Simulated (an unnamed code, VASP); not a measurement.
## Cr2IrSe4 in VASP and in the unnamed code

The input INCAR:

```
  PREC = Accurate
  ENCUT = 520
  EDIFF = 1E-7
  ISMEAR = 0
  SIGMA = 0.1671
  LREAL = F
  LASPH = T
  NELM = 80
  ALGO = Normal
  ISIF = 2
  LWAVE = F
  LCHARG = T
  GGA = PE
  LELF = T
  LVHAR = T
  NBANDS = 38
```

KPOINTS

```
Automatic mesh
0
Gamma
  5 3 5
```

Contents of POSCAR:

```
Cr2IrSe4
1.0
    0.0000000000      3.6101460000      0.0000000000
    6.2702530000      0.0000000000      0.0000000000
   -3.0273810000      1.8050730000     -5.8786890000
Ir Cr Se
1 2 4
Direct
    0.5000000000      0.5000000000      0.0000000000
    0.2420000000      0.7673000000      0.5160000000
    0.7580000000      0.2327000000      0.4840000000
    0.8700000000      0.4780000000      0.2600000000
    0.1300000000      0.5220000000      0.7400000000
    0.3810000000      0.9420000000      0.2380000000
    0.6190000000      0.0580000000      0.7620000000
```

Input for the unnamed code:

```yaml
crystal:
  lattice:
    - [0.0, 3.610146, 0.0]
    - [6.270253, 0.0, 0.0]
    - [-3.027381, 1.805073, -5.878689]
  atoms:
    - { symbol: Ir, position: [0.5, 0.5, 0.0] }
    - { symbol: Cr, position: [0.242, 0.7673, 0.516] }
    - { symbol: Cr, position: [0.758, 0.2327, 0.484] }
    - { symbol: Se, position: [0.87, 0.478, 0.26] }
    - { symbol: Se, position: [0.13, 0.522, 0.74] }
    - { symbol: Se, position: [0.381, 0.942, 0.238] }
    - { symbol: Se, position: [0.619, 0.058, 0.762] }
  symmetry: { tolerance: 0.0003 }
kpoints:
  mp_grid: { grid: [5, 3, 5], shift: [0, 0, 0] }
magnetization:
  spin_polarized: false
scf:
  occupations: { method: gaussian, width: 0.1671 }
hamiltonian:
  pseudopotentials: { kind: paw }
  xc: pbe
basis:
  ecutwfc: 420
output:
  forces: true
  stress: true
  eigenvalues: true
```

The cell was built by a generator and needn't be a form met in nature.

Alike in both runs: task single point; functional PBE; k mesh 5 × 3 × 5; occupations gaussian, width 0.1671 eV; no spin polarisation.

|  | VASP | unnamed code |
| --- | --- | --- |
| version | VASP 6.6.1 | unnamed code |
| potentials or method | VASP PAW PBE potentials, release 64 (Ir, Cr_pv, Se) | PAW plane waves |
| plane-wave cutoff (eV) | 520 | 420 |
| valence electrons in the cell | 57 | 109 |

```csv
,VASP,unnamed code,unnamed code less VASP
gap on the k mesh at the Fermi level (eV),none,none,-
pressure (GPa),-5.0,-5.1,-0.18
largest component of the traceless stress (GPa),1.68,1.67,-0.009
rms of the force components (eV/Å),0.627,0.619,-0.0075
```

Atom by atom the forces differ by 0.011 eV/Å (rms over components). A gap of «none» marks a metal or a gap that the smearing closes. With one functional, cell and mesh, what is left measures potentials, basis and numerics. The two sets of potentials don't hold the same shells in valence.

Caveats: the k mesh is coarse (spacing up to 0.38 Å⁻¹), so the values aren't converged; the run has no spin polarisation; forces of over 1 eV/Å show positions far from the minimum, so gaps and moduli don't describe the material at rest. With open d or f shells a metallic result of PBE can be an artefact of self-interaction; +U or a hybrid may open a gap. Spin polarisation is off, so any magnetic state and its effect on volume and gap are missing.

How long it took:

- unnamed code: 19 s of wall time on 1 thread of an Intel Xeon Platinum 8175M (Skylake/Cascade Lake), started by `dft run input.yaml --threads 1 --pin off --max-ram 2560MiB --backend cpu --events-out ev --progress --plain --runs-dir out`.

Each time is that of a single run on a shared host, so it is rough. A run may also have computed things that aren't shown. The unnamed code was a development build. These times show the scale of the cost.
